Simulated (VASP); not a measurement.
Consider the following.

```
CELL_PARAMETERS angstrom
      0.00000     2.00204     2.00204
      2.00204     0.00000     2.00204
      2.00204     2.00204     0.00000
ATOMIC_POSITIONS crystal
  Li 0.00000 0.00000 0.00000
  F  0.50000 0.50000 0.50000
```

The numbers are results of PBEsol GGA, VASP's PBE PAW potentials (set 64) (plane waves; VASP), not measurements. Numerical set-up: 600 eV cut-off, 14×14×14 Γ-centred mesh, Gaussian smearing of 0.050 eV, potentials Li_sv F.

Each row applies one change to this cell, which was relaxed at other settings and keeps the small stress of the first row; at a fixed cut-off the stress holds a Pulay part, so it need not integrate to ΔE exactly. Stress is in GPa, positive when the cell is compressed; gaps are those on the k-mesh, and 0.00 means metallic.

| change | ΔE (meV/atom) | σxx | σyy | σzz | largest shear component, with its sign (GPa) | gap (eV) |
|---|---|---|---|---|---|---|
| none | 0.0 | -0.34 | -0.34 | -0.34 | 0.00 | 9.08 |
| biaxial strain of +0.5 % in the xy plane | 0.0 | -1.19 | -1.19 | -0.78 | 0.00 | 8.98 |
| biaxial strain of -0.5 % in the xy plane | 0.5 | 0.60 | 0.60 | 0.14 | 0.00 | 9.16 |
| biaxial strain of +1.0 % in the xy plane | 0.4 | -1.99 | -1.99 | -1.22 | 0.00 | 8.89 |
| biaxial strain of -1.0 % in the xy plane | 1.4 | 1.58 | 1.58 | 0.61 | 0.00 | 9.24 |
| biaxial strain of +1.5 % in the xy plane | 1.2 | -2.74 | -2.74 | -1.64 | 0.00 | 8.80 |
| biaxial strain of -1.5 % in the xy plane | 2.9 | 2.62 | 2.62 | 1.08 | 0.00 | 9.33 |
| biaxial strain of +2.0 % in the xy plane | 2.3 | -3.43 | -3.43 | -2.05 | 0.00 | 8.71 |
| biaxial strain of -2.0 % in the xy plane | 4.8 | 3.73 | 3.73 | 1.57 | 0.00 | 9.41 |
| biaxial strain of +2.5 % in the xy plane | 3.9 | -4.08 | -4.08 | -2.46 | 0.00 | 8.62 |
| biaxial strain of -2.5 % in the xy plane | 7.4 | 4.91 | 4.91 | 2.07 | 0.00 | 9.50 |
| biaxial strain of +3.0 % in the xy plane | 5.7 | -4.69 | -4.69 | -2.86 | 0.00 | 8.54 |
| biaxial strain of -3.0 % in the xy plane | 10.5 | 6.18 | 6.18 | 2.59 | 0.00 | 9.59 |

Failed runs are left out, and for metals the shear rows, which the mesh's noise covers.

The compound is LiF in the rock salt structure.
